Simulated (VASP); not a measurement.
# NaV (Pm-3m) in VASP: further runs

NaV is run at these levels: PBE; tasks: single point, relaxation of cell and atoms.

Program: VASP 6.6.1. These are calculated values, not measurements. Logs are shortened: lines on timing, memory, paths and dates and some standing lists are left out, and cuts for length are marked.

## Step 1: The cell of the first run

It takes space group Pm-3m (No. 221, cubic). The conventional cell has a = 3.371 Å, b = 3.371 Å, c = 3.371 Å, α = 90.00°, β = 90.00°, γ = 90.00°. Within 3.8 Å of Na (site symmetry m-3m) lie 8 V at 2.92 Å and 6 Na at 3.37 Å. V (site symmetry m-3m) has 8 Na at 2.92 Å and 6 V at 3.37 Å within 3.8 Å.

## Step 2: Single point, PBE

Contents of INCAR:

```
SYSTEM = NaV
PREC = Accurate
ENCUT = 520
EDIFF = 1E-6
ISMEAR = 0
SIGMA = 0.1
LREAL = .FALSE.
LASPH = .TRUE.
NELM = 80
ALGO = Normal
ISIF = 2
LWAVE = .FALSE.
LCHARG = .FALSE.
GGA = PE
NBANDS = 17
```

Contents of KPOINTS:

```
Automatic mesh
0
G
  12 12 12
  0 0 0
```

Contents of POSCAR:

```
NaV
1.0
    3.3708492492      0.0000000000      0.0000000000
    0.0000000000      3.3708492492      0.0000000000
    0.0000000000      0.0000000000      3.3708492492
Na V
1 1
Direct
    0.0000000000      0.0000000000      0.0000000000
    0.5000000000      0.5000000000      0.5000000000
```

Potentials or basis: VASP PAW PBE potentials, release 64 (Na_pv, V_sv).

Run with:

```console
cat potpaw_PBE.64/Na_pv/POTCAR potpaw_PBE.64/V_sv/POTCAR > POTCAR
mpirun -np 1 vasp_std > vasp.out
```

OUTCAR:

```text
SYSTEM = NaV
   PREC = Accurate
   ENCUT = 520
   EDIFF = 1E-6
   ISMEAR = 0
   LREAL = .FALSE.
   LASPH = .TRUE.
   NELM = 80
   ISIF = 2
   GGA = PE

 ion  position               nearest neighbor table
   1  0.000  0.000  0.000-
   2  0.500  0.500  0.500-

  LATTYP: Found a simple cubic cell.
 ALAT       =     3.3708492492

  Lattice vectors:

 A1 = (   3.3708492492,   0.0000000000,   0.0000000000)
 A2 = (   0.0000000000,   3.3708492492,   0.0000000000)
 A3 = (   0.0000000000,   0.0000000000,   3.3708492492)

Analysis of symmetry for initial positions (statically):
=====================================================================
 Subroutine PRICEL returns:
 Original cell was already a primitive cell.

 Routine SETGRP: Setting up the symmetry group for a
 simple cubic supercell.

 Subroutine GETGRP returns: Found 48 space group operations
 (whereof 48 operations were pure point group operations)
 out of a pool of 48 trial point group operations.

The static configuration has the point symmetry O_h .

Analysis of symmetry for dynamics (positions and initial velocities):
=====================================================================
 Subroutine PRICEL returns:
 Original cell was already a primitive cell.

 Routine SETGRP: Setting up the symmetry group for a
 simple cubic supercell.

 Subroutine GETGRP returns: Found 48 space group operations
 (whereof 48 operations were pure point group operations)
 out of a pool of 48 trial point group operations.

The dynamic configuration has the point symmetry O_h .

 Subroutine INISYM returns: Found 48 space group operations
 (whereof 48 operations are pure point group operations),
 and found     1 'primitive' translations

----------------------------------------------------------------------------------------

                                     Primitive cell

  volume of cell :      38.3017

  direct lattice vectors                    reciprocal lattice vectors
     3.370849249  0.000000000  0.000000000     0.296661146  0.000000000  0.000000000
     0.000000000  3.370849249  0.000000000     0.000000000  0.296661146  0.000000000
     0.000000000  0.000000000  3.370849249     0.000000000  0.000000000  0.296661146

  length of vectors
     3.370849249  3.370849249  3.370849249     0.296661146  0.296661146  0.296661146

  position of ions in fractional coordinates (direct lattice)
     0.000000000  0.000000000  0.000000000
     0.500000000  0.500000000  0.500000000
[... 70 lines left out ...]
   ICHARG =      2    charge: 1-file 2-atom 10-const
   ISPIN  =      1    spin polarized calculation?
   LNONCOLLINEAR =      F non collinear calculations
   LSORBIT =      F    spin-orbit coupling
   LASPH  =      T    aspherical Exc in radial PAW
   ENCUT  =  520.0 eV  38.22 Ry    6.18 a.u.   6.27  6.27  6.27*2*pi/ulx,y,z
   NELM   =     80;   NELMIN=  2; NELMDL= -5     # of ELM steps
   EDIFF  = 0.1E-05   stopping-criterion for ELM
   LREAL  =      F    real-space projection
   EDIFFG = 0.1E-04   stopping-criterion for IOM
   NSW    =      0    number of steps for IOM
   IBRION =     -1    ionic relax: 0-MD 1-quasi-New 2-CG
   NFREE  =      0    steps in history (QN), initial steepest desc. (CG)
   ISIF   =      2    stress and relaxation
   ISYM   =      2    0-nonsym 1-usesym 2-fastsym
   POTIM  = 0.5000    time-step for ionic-motion
   TEBEG  =    0.0;   TEEND  =   0.0 temperature during run
   PSTRESS=    0.0 pullay stress
   NELECT =      20.0000    total number of electrons
   NUPDOWN=      -1.0000    fix difference up-down
   EMIN   =  10.00;   EMAX   =-10.00  energy-range for DOS
   EFERMI =   0.00;   METHOD = LEGACY
   ISMEAR =     0;   SIGMA  =   0.10  broadening in eV -4-tet -1-fermi 0-gaus
   EFERMI_NEDOS =   21; number of points for ismear=-14 and -15
   IALGO  =     38    algorithm
   IMIX   =      4    mixing-type and parameters
     AMIX     =   0.40;   BMIX     =  1.00
     AMIX_MAG =   1.60;   BMIX_MAG =  1.00
  volume/ion in A,a.u.               =      19.15       129.24
  Fermi-wavevector in a.u.,A,eV,Ry     =   1.318294  2.491214 23.645540  1.737898
  Thomas-Fermi vector in A             =   2.448274
   LORBIT       =      0    0 simple, 1 ext, 2 COOP (PROOUT), +10 PAW based schemes
   GGA     = PE    functional components
   LHFCALC =     F    Hartree Fock is set to
   AEXX    =    0.0000 exact exchange contribution
   IVDW    =     0    specifies the selected vdW correction
   LEPSILON=     F    determine dielectric tensor
   LRPA    =     F    only Hartree local field effects (RPA)
 non-spin polarized calculation
 Gauss-broadening in eV      SIGMA  =   0.10
  energy-cutoff  :      520.00
  volume of cell :       38.30
 maximum number of plane-waves:      1064
 NGX is ok and might be reduce to    28
   NGX = 13   NGY = 13   NGZ = 13

 number of electron      20.0000002 magnetization

 Free energy of the ion-electron system (eV)
  ---------------------------------------------------
  ext. energy  EPLUGINS =         0.00000000
  ---------------------------------------------------
  free energy    TOTEN  =        -6.96946679 eV

  energy without entropy =       -6.95308295  energy(sigma->0) =       -6.96127487

 E-fermi :   4.1969     XC(G=0):  -9.8497

 val. band max:        4.1904334026   @ k =   0.4167   0.2500   0.1667
 cond. band min:       4.1979557611   @ k =   0.5000   0.3333   0.1667
 fundamental gap:      0.0075223586
 Fermi energy:         4.1969066859

 k-point     1 :       0.0000    0.0000    0.0000
  band No.  band energies     occupation
      1     -60.1838      2.00000
      2     -34.0081      2.00000
      3     -34.0081      2.00000
      4     -34.0081      2.00000
      5     -18.9281      2.00000
      6     -18.9281      2.00000
[... 457 lines left out ...]
      4     -34.0019      2.00000
      5     -18.9856      2.00000
      6     -18.9715      2.00000
[... 9 lines left out ...]
     16      11.8240      0.00000
     17      16.2917      0.00000

 [... further k-points ...]
[... 5 lines left out ...]
  --------------------------------------------------------------------------------------
  -------------------------------------------------------------------------------------
  Total        0.0248549      0.0248549      0.0248549      0.0000000     -0.0000000      0.0000000
  in kB        1.0396902      1.0396902      1.0396902      0.0000000     -0.0000000      0.0000000
  external PRESSURE =       1.0396902 kB  Pullay stress =       0.0000000 kB

 VOLUME and BASIS-vectors are now :
 -----------------------------------------------------------------------------
  energy-cutoff  :      520.00
  volume of cell :       38.30
      direct lattice vectors                 reciprocal lattice vectors
     3.370849249  0.000000000  0.000000000     0.296661146  0.000000000  0.000000000
     0.000000000  3.370849249  0.000000000     0.000000000  0.296661146  0.000000000
     0.000000000  0.000000000  3.370849249     0.000000000  0.000000000  0.296661146

 POSITION                                       TOTAL-FORCE (eV/Angst)
 -----------------------------------------------------------------------------------
      0.00000      0.00000      0.00000         0.000000      0.000000      0.000000
      1.68542      1.68542      1.68542         0.000000      0.000000      0.000000
 -----------------------------------------------------------------------------------
    total drift:                                0.000000      0.000000      0.000000

  FREE ENERGIE OF THE ION-ELECTRON SYSTEM (eV)
  ---------------------------------------------------
  free  energy   TOTEN  =        -6.9694667867 eV

  energy  without entropy=       -6.9530829470  energy(sigma->0) =       -6.96127487
```

OSZICAR:

```text
N       E                     dE             d eps       ncg     rms          rms(c)
DAV:   1     0.201378563248E+03    0.20138E+03   -0.12232E+04  3041   0.137E+03
DAV:   2    -0.258865192086E+01   -0.20397E+03   -0.20137E+03  2882   0.401E+02
DAV:   3    -0.866779275792E+01   -0.60791E+01   -0.60301E+01  3228   0.802E+01
DAV:   4    -0.873556340448E+01   -0.67771E-01   -0.67754E-01  3157   0.918E+00
DAV:   5    -0.873689770011E+01   -0.13343E-02   -0.13343E-02  3271   0.128E+00    0.108E+01
DAV:   6    -0.800555241331E+01    0.73135E+00   -0.32313E+01  2905   0.329E+01    0.867E+00
DAV:   7    -0.698130657794E+01    0.10242E+01   -0.76468E+00  2883   0.184E+01    0.134E+00
DAV:   8    -0.697032443908E+01    0.10982E-01   -0.83920E-02  2970   0.168E+00    0.622E-01
DAV:   9    -0.696952206157E+01    0.80238E-03   -0.34063E-03  3460   0.752E-01    0.509E-02
DAV:  10    -0.696947728600E+01    0.44776E-04   -0.28168E-04  3215   0.148E-01    0.233E-02
DAV:  11    -0.696946819520E+01    0.90908E-05   -0.28788E-05  2987   0.502E-02    0.570E-03
DAV:  12    -0.696946691017E+01    0.12850E-05   -0.28173E-06  2202   0.155E-02    0.164E-03
DAV:  13    -0.696946678671E+01    0.12345E-06   -0.36355E-07  1479   0.488E-03
   1 F= -.69694668E+01 E0= -.69612749E+01  d E =-.163838E-01
```

Run time: 46 s. Hardware: 1 thread of AMD EPYC 7R43 (Zen 3), shared host; peak memory 0.15 GiB.

Results:

* Free energy: -6.9695 eV
* Pressure: 0.1 GPa
* Band gap on the k mesh: zero (band 10 reaches 4.60 eV, above the bottom of band 11 at 4.07 eV)

## Step 3: Relaxation of cell and atoms, PBE

Contents of INCAR:

```
ALGO = Normal
EDIFF = 1E-7
EDIFFG = -0.005
ENCUT = 600
GGA = PE
IBRION = 2
ISIF = 3
ISMEAR = 0
LASPH = T
LCHARG = F
LREAL = F
LWAVE = F
NELM = 100
NSW = 100
PREC = Accurate
SIGMA = 0.1
```

Contents of KPOINTS:

```
k-points
0
Gamma
  12 12 12
```

POSCAR is that of step 2.

Potentials or basis: VASP PAW PBE potentials, release 64 (Na_pv, V_sv).

Run with:

```console
cat potpaw_PBE.64/Na_pv/POTCAR potpaw_PBE.64/V_sv/POTCAR > POTCAR
mpirun -np 1 vasp_std > vasp.out
```

OUTCAR:

```text
EDIFF = 1E-7
   EDIFFG = -0.005
   ENCUT = 600
   GGA = PE
   IBRION = 2
   ISIF = 3
   ISMEAR = 0
   LASPH = T
   LREAL = F
   NELM = 100
   NSW = 100
   PREC = Accurate

 ion  position               nearest neighbor table
   1  0.000  0.000  0.000-
   2  0.500  0.500  0.500-

  LATTYP: Found a simple cubic cell.
 ALAT       =     3.3708492492

  Lattice vectors:

 A1 = (   3.3708492492,   0.0000000000,   0.0000000000)
 A2 = (   0.0000000000,   3.3708492492,   0.0000000000)
 A3 = (   0.0000000000,   0.0000000000,   3.3708492492)

Analysis of symmetry for initial positions (statically):
=====================================================================
 Subroutine PRICEL returns:
 Original cell was already a primitive cell.

 Routine SETGRP: Setting up the symmetry group for a
 simple cubic supercell.

 Subroutine GETGRP returns: Found 48 space group operations
 (whereof 48 operations were pure point group operations)
 out of a pool of 48 trial point group operations.

The static configuration has the point symmetry O_h .

Analysis of symmetry for dynamics (positions and initial velocities):
[... 214 lines left out ...]
 k-point     1 :       0.0000    0.0000    0.0000
  band No.  band energies     occupation
      1     -60.1941      2.00000
      2     -34.0185      2.00000
      3     -34.0185      2.00000
      4     -34.0185      2.00000
      5     -18.9375      2.00000
      6     -18.9375      2.00000
      7     -18.9375      2.00000
      8      -0.8933      2.00000
      9       3.2428      2.00000
     10       3.2428      2.00000
     11       5.0755      0.00000
     12       5.0755      0.00000
     13       5.0755      0.00000
     14      12.1478      0.00000
[... 377 lines left out ...]
      1     -60.1891      2.00000
      2     -34.0567      2.00000
      3     -34.0480      2.00000
      4     -34.0123      2.00000
      5     -18.9948      2.00000
      6     -18.9807      2.00000
      7     -18.9287      2.00000
      8       2.4330      2.00000
      9       3.1553      2.00000
     10       4.2649      0.27343
     11       4.5852      0.00000
     12       4.6931      0.00000
     13       4.7291      0.00000
     14       6.5423      0.00000

 [... further k-points ...]
[... 5 lines left out ...]
  --------------------------------------------------------------------------------------
  -------------------------------------------------------------------------------------
  Total        0.0027560      0.0027560      0.0027560     -0.0000000     -0.0000000      0.0000000
  in kB        0.1151364      0.1151364      0.1151364     -0.0000000     -0.0000000      0.0000000
  external PRESSURE =       0.1151364 kB  Pullay stress =       0.0000000 kB

 VOLUME and BASIS-vectors are now :
 -----------------------------------------------------------------------------
  energy-cutoff  :      600.00
  volume of cell :       38.35
      direct lattice vectors                 reciprocal lattice vectors
     3.372287917 -0.000000000 -0.000000000     0.296534586  0.000000000 -0.000000000
    -0.000000000  3.372287917 -0.000000000     0.000000000  0.296534586 -0.000000000
     0.000000000  0.000000000  3.372287917     0.000000000  0.000000000  0.296534586

 POSITION                                       TOTAL-FORCE (eV/Angst)
 -----------------------------------------------------------------------------------
      0.00000      0.00000      0.00000        -0.000000     -0.000000     -0.000000
      1.68614      1.68614      1.68614         0.000000      0.000000      0.000000
 -----------------------------------------------------------------------------------
    total drift:                                0.000000      0.000000      0.000000

  FREE ENERGIE OF THE ION-ELECTRON SYSTEM (eV)
  ---------------------------------------------------
  free  energy   TOTEN  =        -6.9694457533 eV

  energy  without entropy=       -6.9530380256  energy(sigma->0) =       -6.96124189

 reached required accuracy - stopping structural energy minimisation
```

OSZICAR:

```text
N       E                     dE             d eps       ncg     rms          rms(c)
DAV:   1     0.225432906669E+03    0.22543E+03   -0.13324E+04  2528   0.182E+03
DAV:   2    -0.178079940689E+01   -0.22721E+03   -0.22567E+03  2412   0.502E+02
DAV:   3    -0.865265701955E+01   -0.68719E+01   -0.67654E+01  2928   0.999E+01
[... 14 lines left out ...]
DAV:   3    -0.696945912801E+01    0.50835E-03   -0.33872E-03  2550   0.430E-01    0.293E-02
DAV:   4    -0.696944688452E+01    0.12243E-04   -0.64679E-05  2610   0.892E-02    0.550E-03
DAV:   5    -0.696944594739E+01    0.93712E-06   -0.35354E-06  2640   0.229E-02    0.218E-03
DAV:   6    -0.696944575853E+01    0.18887E-06   -0.23495E-07  1968   0.783E-03    0.424E-04
DAV:   7    -0.696944575332E+01    0.52059E-08   -0.97019E-09  1176   0.114E-03
   2 F= -.69694458E+01 E0= -.69612419E+01  d E =-.101983E-04
```

CONTCAR:

```text
NaV
   1.00000000000000
     3.3722879174125886   -0.0000000000000000   -0.0000000000000000
    -0.0000000000000000    3.3722879174125886   -0.0000000000000000
     0.0000000000000000    0.0000000000000000    3.3722879174125886
  Na              V
     1     1
Direct
     0.0000000000000000    0.0000000000000000    0.0000000000000000
     0.5000000000000000    0.5000000000000000    0.5000000000000000

  0.00000000E+00  0.00000000E+00  0.00000000E+00
  0.00000000E+00  0.00000000E+00  0.00000000E+00
```

It took 65 s on 1 thread of AMD EPYC 7R43 (Zen 3), shared host; peak memory 0.16 GiB.

Results:

```
Free energy                            : -6.9694 eV
Relaxed volume                         : 19.18 Å³/atom
Relaxed cell                           : a = 3.372 Å, b = 3.372 Å, c = 3.372 Å, α = 90.00°, β = 90.00°, γ = 90.00°
Space group after relaxing (to 0.05 Å) : Pm-3m (No. 221)
Energy gained by relaxing              : 0.0 meV/atom
Ionic steps                            : 2
Pressure after relaxing                : 0.0 GPa
Band gap on the k mesh                 : zero (band 10 reaches 4.59 eV, above the bottom of band 11 at 4.06 eV)
```

Final structure:
```xyz
2
Lattice="3.3723 0.0000 0.0000 0.0000 3.3723 0.0000 0.0000 0.0000 3.3723" Properties=species:S:1:pos:R:3 pbc="T T T"
Na    0.0000    0.0000    0.0000
V     1.6861    1.6861    1.6861
```

Levels at points of the mesh, in eV from the Fermi level:
```
           k point  band 6  band 7  band 8  band 9  band 10  band 11  band 12  band 13  band 14
(0.00, 0.00, 0.00)  -23.12  -23.12   -5.08   -0.94    -0.94     0.89     0.89     0.89     7.96
(0.50, 0.00, 0.00)  -23.12  -23.12   -2.51   -1.27    -0.60     0.33     0.33     0.96     1.86
(0.50, 0.50, 0.00)  -23.18  -23.11   -1.35   -0.98     0.38     0.38     1.23     1.23     1.32
(0.50, 0.50, 0.50)  -23.18  -23.18   -0.82   -0.82    -0.82     1.36     1.36     3.58     3.58
```
